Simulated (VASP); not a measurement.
# Te: the band gap up a ladder of functionals, part 2 of 6

Aim: the band gap of Te at many levels of theory on one cell, with the cost of each. The start is a cell from a database of measured crystal structures.

VASP 6.6.1, plane waves and PAW; the level of theory is named at each step.

Still holding for the runs below: Spin-orbit coupling is off here; with elements this heavy it splits and shifts levels by tenths of an eV or more.

So far, least gap on mesh and path (eV): step 2 (bands, level LDA, k 4×4×3) 0.0600; step 3 (bands, level PBEsol, k 4×4×3) 0.0713.

## (4) Bands with PBE, k 4×4×3

This step: PBE; plane waves and PAW (Te) (VASP 6.6.1).

PBE, the usual starting point, adds the gradient of the density.

INCAR reads:

```
SYSTEM = Te
PREC = Accurate
ENCUT = 400
EDIFF = 1E-06
NELM = 100
ISMEAR = 0
SIGMA = 0.02
LREAL = .FALSE.
ALGO = Normal
GGA = PE
NBANDS = 22
LORBIT = 11
LWAVE = .FALSE.
LCHARG = .FALSE.
KPAR = 4
```

POSCAR reads:

```
Te
1.0
    4.4572000000      0.0000000000      0.0000000000
   -2.2286000000      3.8600484297      0.0000000000
    0.0000000000      0.0000000000      5.9290000000
Te
3
Direct
    0.2633000000      0.0000000000      0.3333333333
    0.0000000000      0.2633000000      0.6666666667
    0.7367000000      0.7367000000      0.0000000000
```

KPOINTS reads:

```
Automatic mesh
0
Gamma
4 4 3
0 0 0
```

KPOINTS_OPT reads:

```
Line mode
16
Line-mode
Reciprocal
  0.00000000   0.00000000   0.00000000 GAMMA
  0.50000000   0.00000000   0.00000000 M

  0.50000000   0.00000000   0.00000000 M
  0.33333333   0.33333333   0.00000000 K

  0.33333333   0.33333333   0.00000000 K
  0.00000000   0.00000000   0.00000000 GAMMA

  0.00000000   0.00000000   0.00000000 GAMMA
  0.00000000   0.00000000   0.50000000 A

  0.00000000   0.00000000   0.50000000 A
  0.50000000   0.00000000   0.50000000 L

  0.50000000   0.00000000   0.50000000 L
  0.33333333   0.33333333   0.50000000 H

  0.33333333   0.33333333   0.50000000 H
  0.00000000   0.00000000   0.50000000 A

  0.50000000   0.00000000   0.50000000 L
  0.50000000   0.00000000   0.00000000 M

  0.33333333   0.33333333   0.00000000 K
  0.33333333   0.33333333   0.50000000 H
```

The projector-augmented-wave data sets are Te (PBE family, release 64).

On the command line:

```bash
> mpirun -np 4 vasp_std
```

Numbers of over 12 decimals in the logs are rounded to 6 here.

The program printed:

```text
[banner, memory and clock lines left out]
running    4 mpi-ranks, on    1 nodes
[...]
LDA part: xc-table for (Slater+PW92), standard interpolation
 POSCAR, INCAR and KPOINTS ok, starting setup
[...]
entering main loop
       N       E                     dE             d eps       ncg     rms          rms(c)
DAV:   1     0.594313272959E+02    0.59431E+02   -0.52914E+03   396   0.532E+02
DAV:   2    -0.545849892167E+01   -0.64890E+02   -0.61218E+02   530   0.102E+02
DAV:   3    -0.931888108170E+01   -0.38604E+01   -0.38275E+01   486   0.257E+01
DAV:   4    -0.939117919926E+01   -0.72298E-01   -0.72291E-01   470   0.407E+00
[...]
DAV:  10    -0.936384055996E+01   -0.45240E-04   -0.39085E-05   438   0.306E-02    0.140E-02
DAV:  11    -0.936383736063E+01    0.31993E-05   -0.91459E-06   488   0.153E-02    0.128E-02
DAV:  12    -0.936383759749E+01   -0.23686E-06   -0.11977E-06   334   0.516E-03
   1 F= -.93638376E+01 E0= -.93638376E+01  d E =-.180209E-21
 Start KPOINTS_OPT (optional k-point list driver)
k-point batch [1-9\144]
       N       E                     dE             ncg
DAV:   1     0.758745519823E+03    0.11905E+03      396
DAV:   2     0.144133716954E+03   -0.61461E+03      546
DAV:   3     0.991170570340E+02   -0.45017E+02      444
DAV:   4     0.983535542097E+02   -0.76350E+00      480
DAV:   5     0.983364433339E+02   -0.17111E-01      444
DAV:   6     0.983356026409E+02   -0.84069E-03      532
DAV:   7     0.983355938588E+02   -0.87821E-05      438
DAV:   8     0.983355934327E+02   -0.42607E-06      362
[...]
k-point batch [136-144\144]
       N       E                     dE             ncg
DAV:   1     0.622838630577E+03   -0.37256E+04      396
DAV:   2     0.672642908578E+02   -0.55557E+03      508
DAV:   3     0.347322690821E+02   -0.32532E+02      498
DAV:   4     0.341143150352E+02   -0.61795E+00      510
DAV:   5     0.341058872264E+02   -0.84278E-02      498
DAV:   6     0.341055197129E+02   -0.36751E-03      554
DAV:   7     0.341055074949E+02   -0.12218E-04      450
DAV:   8     0.341055068594E+02   -0.63553E-06      378
```

Wall time 46 s (4 MPI ranks of AMD EPYC 7R43, shared host); peak memory 0.65 GiB; 3 min of CPU time.

From OUTCAR (step 4):

```text
  Total        1.3007608      1.3007608      1.4432772      0.0000000     -0.0000000      0.0000000
  in kB       20.4301560     20.4301560     22.6685642      0.0000000     -0.0000000      0.0000000
  external PRESSURE =      21.1762921 kB  Pullay stress =       0.0000000 kB

 POSITION                                       TOTAL-FORCE (eV/Angst)
 -----------------------------------------------------------------------------------
      1.17358      0.00000      1.97633         0.319197     -0.000000      0.000000
     -0.58679      1.01635      3.95267        -0.159599      0.276433     -0.000000
      1.64181      2.84370      0.00000        -0.159599     -0.276433     -0.000000
 -----------------------------------------------------------------------------------
    total drift:                               -0.000000     -0.000001     -0.000000

  FREE ENERGIE OF THE ION-ELECTRON SYSTEM (eV)
  ---------------------------------------------------
  free  energy   TOTEN  =        -9.3638375975 eV

  energy  without entropy=       -9.3638375975  energy(sigma->0) =       -9.36383760

[... 2 parts as in an earlier step ...]

[... 1 further part left out ...]
[key lines of the parts left out:]
E-fermi :   5.7727
```

At this level the cell is under a pressure of 2.1 GPa, so at these settings it is away from equilibrium.

Electronic bands along the path, in eV, zero at the valence-band top; v1 is the highest filled band, c1 the lowest empty one:

```tsv
point	v4	v3	v2	v1	c1	c2	c3	c4
Γ	-2.83	-1.68	-1.68	-0.77	0.99	0.99	1.63	4.90
0.47 of the way	-3.34	-1.46	-1.07	-0.85	0.88	1.09	1.82	3.93
M	-3.56	-3.50	-1.15	-0.88	0.90	1.00	3.00	3.73
0.47 of the way	-3.43	-3.38	-1.89	-1.80	1.67	2.03	3.55	3.69
K	-3.09	-3.09	-2.91	-2.65	2.85	2.85	3.20	4.80
0.47 of the way	-3.09	-1.95	-1.53	-1.52	1.62	1.71	2.04	4.21
Γ	-2.83	-1.68	-1.68	-0.77	0.99	0.99	1.63	4.90
0.47 of the way	-2.54	-1.53	-1.53	-0.83	0.72	0.74	1.18	4.42
A	-2.70	-1.37	-1.08	-1.08	0.51	0.57	0.57	3.99
0.53 of the way	-3.23	-2.08	-1.91	-1.30	1.29	1.94	2.17	4.47
L	-3.69	-2.42	-2.08	-0.25	0.74	1.90	2.54	4.52
0.47 of the way	-4.36	-1.54	-1.43	-0.15	0.71	1.62	2.13	4.81
H	-5.01	-1.08	-0.04	-0.04	0.11	1.42	1.42	5.82
0.53 of the way	-3.65	-2.00	-1.73	-0.85	0.78	2.06	2.25	4.60
A	-2.70	-1.37	-1.08	-1.08	0.51	0.57	0.57	3.99
jump to L	-3.69	-2.42	-2.08	-0.25	0.74	1.90	2.54	4.52
0.47 of the way	-3.59	-2.02	-1.83	-1.44	1.21	1.97	2.54	3.86
M	-3.56	-3.50	-1.15	-0.88	0.90	1.00	3.00	3.73
jump to K	-3.09	-3.09	-2.91	-2.65	2.85	2.85	3.20	4.80
0.53 of the way	-4.24	-2.49	-1.43	-0.97	1.61	2.30	2.41	5.33
H	-5.01	-1.08	-0.04	-0.04	0.11	1.42	1.42	5.82
```

The gap is 0.11 eV, indirect. So small a gap away from the labelled points may be a crossing that the sampling misses. Against LDA that is +0.05 eV; the cost is about the same.

## (5) Bands with r2SCAN, k 4×4×3

This step: r2SCAN; plane waves and PAW (Te) (VASP 6.6.1).

r2SCAN adds the kinetic-energy density, costs more than a GGA and is run with LASPH.

Changes to INCAR since step 4:

```diff
@@ -9,3 +9,4 @@
 ALGO = Normal
-GGA = PE
+METAGGA = R2SCAN
+LASPH = .TRUE.
 NBANDS = 22
```

POSCAR is that of step 4.

KPOINTS is that of step 4.

KPOINTS_OPT is that of step 4.

On the command line:

```bash
> mpirun -np 4 vasp_std
```

The program printed:

```text
[banner, memory and clock lines left out]
running    4 mpi-ranks, on    1 nodes
[...]
[... a notice as in an earlier step ...]

 LDA part: xc-table for (None), standard interpolation
 POSCAR, INCAR and KPOINTS ok, starting setup
[...]
entering main loop
       N       E                     dE             d eps       ncg     rms          rms(c)
DAV:   1    -0.906426950342E+01   -0.90643E+01   -0.54557E+03   396   0.549E+02
DAV:   2    -0.753165877847E+02   -0.66252E+02   -0.62516E+02   522   0.105E+02
DAV:   3    -0.791855000151E+02   -0.38689E+01   -0.38361E+01   486   0.261E+01
DAV:   4    -0.792433544546E+02   -0.57854E-01   -0.57849E-01   454   0.378E+00
[...]
DAV:  10    -0.761936928722E+02   -0.14939E-03   -0.14559E-04   432   0.623E-02    0.288E-02
DAV:  11    -0.761937123517E+02   -0.19480E-04   -0.28204E-05   480   0.279E-02    0.652E-03
DAV:  12    -0.761937117215E+02    0.63019E-06   -0.19362E-06   426   0.706E-03
   1 F= -.76193712E+02 E0= -.76193712E+02  d E =-.962552E-18
 Start KPOINTS_OPT (optional k-point list driver)
k-point batch [1-9\144]
       N       E                     dE             ncg
DAV:   1     0.730075196292E+03    0.90382E+02      396
DAV:   2     0.864582925638E+02   -0.64362E+03      546
DAV:   3     0.405543522588E+02   -0.45904E+02      444
DAV:   4     0.398620158984E+02   -0.69234E+00      464
DAV:   5     0.398441098081E+02   -0.17906E-01      452
DAV:   6     0.398433513909E+02   -0.75842E-03      524
DAV:   7     0.398433443534E+02   -0.70375E-05      456
DAV:   8     0.398433440350E+02   -0.31841E-06      362
[...]
k-point batch [136-144\144]
       N       E                     dE             ncg
DAV:   1     0.588737589951E+03   -0.37597E+04      396
DAV:   2     0.796938398331E+01   -0.58077E+03      508
DAV:   3    -0.251397577292E+02   -0.33109E+02      498
DAV:   4    -0.256832601951E+02   -0.54350E+00      470
DAV:   5    -0.256983413902E+02   -0.15081E-01      504
DAV:   6    -0.256990363452E+02   -0.69495E-03      536
DAV:   7    -0.256990461619E+02   -0.98167E-05      496
DAV:   8    -0.256990466219E+02   -0.46006E-06      352
```

Elapsed: 3.3 min, on 4 MPI ranks; peak memory 0.69 GiB; 12 min of CPU time.

From OUTCAR (step 5):

```text
  Total        1.0372851      1.0372851      0.9236870      0.0000000      0.0000000      0.0000000
  in kB       16.2919241     16.2919241     14.5077177      0.0000000      0.0000000      0.0000000
  external PRESSURE =      15.6971886 kB  Pullay stress =       0.0000000 kB

 POSITION                                       TOTAL-FORCE (eV/Angst)
 -----------------------------------------------------------------------------------
      1.17358      0.00000      1.97633         0.083429      0.000000     -0.000000
     -0.58679      1.01635      3.95267        -0.041714      0.072251      0.000000
      1.64181      2.84370      0.00000        -0.041714     -0.072251      0.000000
 -----------------------------------------------------------------------------------
    total drift:                               -0.000000     -0.000000     -0.000000

  FREE ENERGIE OF THE ION-ELECTRON SYSTEM (eV)
  ---------------------------------------------------
  free  energy   TOTEN  =       -76.1937117215 eV

  energy  without entropy=      -76.1937117215  energy(sigma->0) =      -76.19371172

[... 2 parts as in an earlier step ...]

[... 1 further part left out ...]
[key lines of the parts left out:]
E-fermi :   5.5898
```

The electronic bands at the labelled points (eV, zero at the valence-band top; v1 is the highest filled band, c1 the lowest empty one):

```tsv
point	v4	v3	v2	v1	c1	c2	c3	c4
Γ	-2.93	-1.76	-1.76	-0.84	1.13	1.13	1.80	5.30
0.47 of the way	-3.51	-1.51	-1.12	-0.92	1.05	1.27	1.99	4.30
M	-3.73	-3.62	-1.21	-0.93	1.07	1.18	3.33	3.99
0.47 of the way	-3.57	-3.50	-1.95	-1.86	1.85	2.22	3.80	4.04
K	-3.19	-3.19	-3.00	-2.77	3.05	3.05	3.42	5.19
0.47 of the way	-3.22	-2.03	-1.60	-1.56	1.79	1.90	2.22	4.60
Γ	-2.93	-1.76	-1.76	-0.84	1.13	1.13	1.80	5.30
0.47 of the way	-2.67	-1.64	-1.56	-0.90	0.84	0.89	1.39	4.82
A	-2.84	-1.49	-1.15	-1.15	0.59	0.78	0.78	4.38
0.53 of the way	-3.37	-2.15	-2.03	-1.32	1.43	2.13	2.34	4.85
L	-3.82	-2.50	-2.17	-0.23	0.89	2.05	2.74	4.90
0.47 of the way	-4.55	-1.62	-1.45	-0.13	0.85	1.77	2.31	5.19
H	-5.22	-1.17	-0.03	-0.03	0.30	1.57	1.57	6.24
0.53 of the way	-3.81	-2.11	-1.77	-0.91	0.94	2.23	2.43	4.98
A	-2.84	-1.49	-1.15	-1.15	0.59	0.78	0.78	4.38
jump to L	-3.82	-2.50	-2.17	-0.23	0.89	2.05	2.74	4.90
0.47 of the way	-3.76	-2.11	-1.87	-1.47	1.36	2.17	2.74	4.21
M	-3.73	-3.62	-1.21	-0.93	1.07	1.18	3.33	3.99
jump to K	-3.19	-3.19	-3.00	-2.77	3.05	3.05	3.42	5.19
0.53 of the way	-4.41	-2.57	-1.46	-1.00	1.79	2.49	2.58	5.74
H	-5.22	-1.17	-0.03	-0.03	0.30	1.57	1.57	6.24
```

The gap is 0.30 eV, indirect. Against LDA that is +0.24 eV; this run took 4.1 times the core time.

## (6) Bands with TB-mBJ, k 4×4×3

This step: TB-mBJ; plane waves and PAW (Te) (VASP 6.6.1).

TB-mBJ is a local potential fitted to gaps: it costs far less than a hybrid but gives no energy.

Changes to INCAR since step 5:

```diff
@@ -4,3 +4,3 @@
 EDIFF = 1E-06
-NELM = 100
+NELM = 150
 ISMEAR = 0
@@ -9,3 +9,3 @@
 ALGO = Normal
-METAGGA = R2SCAN
+METAGGA = MBJ
 LASPH = .TRUE.
```

POSCAR is that of step 5.

KPOINTS is that of step 5.

KPOINTS_OPT is that of step 5.

On the command line:

```bash
> mpirun -np 4 vasp_std
```

The program printed:

```text
[... set-up lines as in an earlier step ...]
 entering main loop
       N       E                     dE             d eps       ncg     rms          rms(c)
DAV:   1     0.103651651147E+04    0.10365E+04   -0.52841E+03   396   0.533E+02
DAV:   2     0.974922622851E+03   -0.61594E+02   -0.58033E+02   492   0.100E+02
DAV:   3     0.971344042054E+03   -0.35786E+01   -0.35499E+01   488   0.246E+01
DAV:   4     0.971295358359E+03   -0.48684E-01   -0.48678E-01   434   0.330E+00
[...]
DAV:  22     0.973360852569E+03    0.54311E-05   -0.26259E-10   252   0.797E-05    0.422E-05
DAV:  23     0.973360850248E+03   -0.23214E-05   -0.60418E-11   240   0.408E-05    0.177E-05
DAV:  24     0.973360850572E+03    0.32379E-06   -0.10314E-11   222   0.188E-05
   1 F= 0.97336085E+03 E0= 0.97336085E+03  d E =-.187554E-15
 Start KPOINTS_OPT (optional k-point list driver)
k-point batch [1-9\144]
       N       E                     dE             ncg
DAV:   1     0.748597035587E+03    0.10890E+03      396
DAV:   2     0.123746911930E+03   -0.62485E+03      534
DAV:   3     0.791120293159E+02   -0.44635E+02      450
DAV:   4     0.784780503325E+02   -0.63398E+00      450
DAV:   5     0.784636408296E+02   -0.14410E-01      458
DAV:   6     0.784631400402E+02   -0.50079E-03      482
DAV:   7     0.784631297089E+02   -0.10331E-04      466
DAV:   8     0.784631292732E+02   -0.43569E-06      352
[...]
k-point batch [136-144\144]
       N       E                     dE             ncg
DAV:   1     0.615008631067E+03   -0.37334E+04      396
DAV:   2     0.510461413578E+02   -0.56396E+03      508
DAV:   3     0.182661167984E+02   -0.32780E+02      492
DAV:   4     0.177679512481E+02   -0.49817E+00      492
DAV:   5     0.177555345648E+02   -0.12417E-01      492
DAV:   6     0.177550908617E+02   -0.44370E-03      498
DAV:   7     0.177550728718E+02   -0.17990E-04      492
DAV:   8     0.177550721262E+02   -0.74552E-06      432
```

It took 73 s on 4 MPI ranks; peak memory 0.68 GiB.

From OUTCAR (step 6):

```text
  Total       60.1261266     60.1261266     62.1287074      0.0000000      0.0000000      0.0000000
  in kB      944.3597831    944.3597831    975.8129438      0.0000000      0.0000000      0.0000000
  external PRESSURE =     954.8441700 kB  Pullay stress =       0.0000000 kB

 POSITION                                       TOTAL-FORCE (eV/Angst)
 -----------------------------------------------------------------------------------
      1.17358      0.00000      1.97633         1.189476     -0.000000     -0.000000
     -0.58679      1.01635      3.95267        -0.594738      1.030116      0.000000
      1.64181      2.84370      0.00000        -0.594738     -1.030116     -0.000000
 -----------------------------------------------------------------------------------
    total drift:                                0.000003      0.000005     -0.000000

  FREE ENERGIE OF THE ION-ELECTRON SYSTEM (eV)
  ---------------------------------------------------
  free  energy   TOTEN  =       973.3608505716 eV

  energy  without entropy=      973.3608505716  energy(sigma->0) =      973.36085057

[... 2 parts as in an earlier step ...]

[... 1 further part left out ...]
[key lines of the parts left out:]
E-fermi :   5.5724
```

This functional is a potential without an energy, so its energies, forces and stress mean nothing and are not read.

The electronic bands at the labelled points (eV, zero at the valence-band top; v1 is the highest filled band, c1 the lowest empty one):

```tsv
point	v4	v3	v2	v1	c1	c2	c3	c4
Γ	-2.77	-1.65	-1.65	-0.80	1.18	1.18	1.85	5.19
0.47 of the way	-3.30	-1.39	-1.04	-0.86	1.09	1.30	1.96	4.35
M	-3.49	-3.37	-1.09	-0.87	1.10	1.22	3.44	3.85
0.47 of the way	-3.34	-3.25	-1.79	-1.73	1.86	2.19	3.67	4.09
K	-2.96	-2.96	-2.78	-2.58	2.98	2.98	3.33	5.20
0.47 of the way	-3.03	-1.90	-1.49	-1.40	1.79	1.85	2.19	4.64
Γ	-2.77	-1.65	-1.65	-0.80	1.18	1.18	1.85	5.19
0.47 of the way	-2.52	-1.54	-1.45	-0.85	0.90	0.96	1.46	4.76
A	-2.68	-1.39	-1.06	-1.06	0.65	0.87	0.87	4.28
0.53 of the way	-3.16	-2.01	-1.89	-1.22	1.45	2.13	2.32	4.87
L	-3.58	-2.34	-2.03	-0.20	0.94	2.06	2.72	4.90
0.47 of the way	-4.28	-1.54	-1.35	-0.11	0.89	1.78	2.28	5.20
H	-4.88	-1.12	-0.03	-0.03	0.37	1.58	1.58	6.21
0.53 of the way	-3.58	-1.98	-1.65	-0.84	0.99	2.21	2.41	5.02
A	-2.68	-1.39	-1.06	-1.06	0.65	0.87	0.87	4.28
jump to L	-3.58	-2.34	-2.03	-0.20	0.94	2.06	2.72	4.90
0.47 of the way	-3.53	-1.97	-1.74	-1.34	1.39	2.16	2.66	4.25
M	-3.49	-3.37	-1.09	-0.87	1.10	1.22	3.44	3.85
jump to K	-2.96	-2.96	-2.78	-2.58	2.98	2.98	3.33	5.20
0.53 of the way	-4.12	-2.40	-1.36	-0.92	1.76	2.44	2.52	5.74
H	-4.88	-1.12	-0.03	-0.03	0.37	1.58	1.58	6.21
```

The gap is 0.37 eV, indirect. Against LDA that is +0.31 eV; this run took 1.5 times the core time.

[end of part 2 of 6]

[Lines on the potential files, build, host, timing and source positions are cut from VASP's logs without a mark.]

[Logs are printed without paths, hosts, clocks, repeated set-up lines and the standing remarks that a program may print on its own settings, such as how far it seeks lower states.]

[Hosts, paths, dates, database ids (printed as entryN), source tags and the programs' standing remarks are cut or masked in the printed files.]

[Measured values are set beside computed ones only where the two were judged alike; some that the calculation misses by far are left out.]

[In band tables of VASP the shares of atoms and orbitals are scaled to a sum of 1 inside the atoms' spheres.]
